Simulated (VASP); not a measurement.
Method: LDA (Ceperley-Alder, Perdew-Zunger), VASP's LDA PAW potentials (set 64) (plane waves; VASP).

Input for VASP

### POSCAR
```
HgSe
1
   -0.0000000000     2.7173654989     2.7173654989
    2.7173654989     0.0000000000     2.7173654989
    2.7173654989     2.7173654989     0.0000000000
Hg Se
1 1
Direct
  0.0000000000   0.0000000000   0.0000000000
  0.2500000000   0.2500000000   0.2500000000
```

**INCAR**
```
! general
SYSTEM  = HgSe
PREC    = Accurate
ENCUT   = 500   ! plane-wave cut-off (eV)
LREAL   = .False.
LASPH   = .True.

! electronic loop
EDIFF   = 1E-6
NELM    = 100
ALGO    = Normal   ! blocked Davidson
LMAXMIX = 6   ! l cut-off of mixed one-centre charges

! smearing
ISMEAR  = 1   ! Methfessel-Paxton
SIGMA   = 0.1   ! width (eV)

! ions
IBRION  = 2   ! conjugate gradients
NSW     = 40
ISIF    = 3
EDIFFG  = -0.02
PSTRESS = 450

! output
LWAVE   = .False.
LCHARG  = .False.
```

### KPOINTS
```
Automatic
0
gamma
 12 12 12
0 0 0
```

POTCAR, in this order: Hg Se (LDA.64 set). Program: vasp_std.

The run wrote:

File OSZICAR:
```
       N       E                     dE             d eps       ncg     rms          rms(c)
DAV:   1     0.116524311923E+03    0.11652E+03   -0.90653E+03  1936   0.125E+03
DAV:   2    -0.305526612728E+00   -0.11683E+03   -0.11076E+03  2102   0.296E+02
DAV:   3    -0.428213446741E+01   -0.39766E+01   -0.39637E+01  2242   0.567E+01
DAV:   4    -0.429895843874E+01   -0.16824E-01   -0.16818E-01  2052   0.373E+00
DAV:   5    -0.429903125272E+01   -0.72814E-04   -0.72813E-04  2207   0.229E-01    0.196E+01
DAV:   6    -0.391904091260E+01    0.37999E+00   -0.64954E-01  2282   0.140E+01    0.130E+01
DAV:   7    -0.387798629307E+01    0.41055E-01   -0.29775E-01  2012   0.515E+00    0.250E+00
DAV:   8    -0.387067147913E+01    0.73148E-02   -0.50954E-02  2052   0.354E+00    0.337E-01
DAV:   9    -0.387033942992E+01    0.33205E-03   -0.45804E-03  1972   0.841E-01    0.105E-01
DAV:  10    -0.387033304516E+01    0.63848E-05   -0.90617E-05  2247   0.107E-01    0.329E-02
DAV:  11    -0.387033348968E+01   -0.44452E-06   -0.59596E-06  1997   0.252E-02
   1 F= 0.74010207E+01 E0= 0.74009868E+01  d E =0.740102E+01
```

**OUTCAR**
```
------------------------ aborting loop because EDIFF is reached ----------------------------------------
  FORCE on cell =-STRESS in cart. coord.  units (eV):
  Direction    XX          YY          ZZ          XY          YZ          ZX
  --------------------------------------------------------------------------------------
  Total       11.2641103     11.2641103     11.2641103     -0.0000000     -0.0000000     -0.0000000
  in kB      449.7107942    449.7107942    449.7107942     -0.0000000     -0.0000000     -0.0000000
  external PRESSURE =      -0.2892058 kB  Pullay stress =     450.0000000 kB
  volume of cell :       40.13
      direct lattice vectors                 reciprocal lattice vectors
     0.000000000  2.717365499  2.717365499    -0.184001747  0.184001747  0.184001747
     2.717365499  0.000000000  2.717365499     0.184001747 -0.184001747  0.184001747
     2.717365499  2.717365499  0.000000000     0.184001747  0.184001747 -0.184001747
  FREE ENERGIE OF THE ION-ELECTRON SYSTEM (eV)
  ---------------------------------------------------
  free  energy   TOTEN  =        -3.8703334897 eV

  energy  without entropy=       -3.8704353980  energy(sigma->0) =       -3.87036746
  enthalpy is  TOTEN    =         7.4010207270 eV   P V=       11.2713542167

 reached required accuracy - stopping structural energy minimisation
```
(Selected blocks of OUTCAR.)

The compound is HgSe in the zinc blende structure. It was relaxed first under an external pressure of 45 GPa.
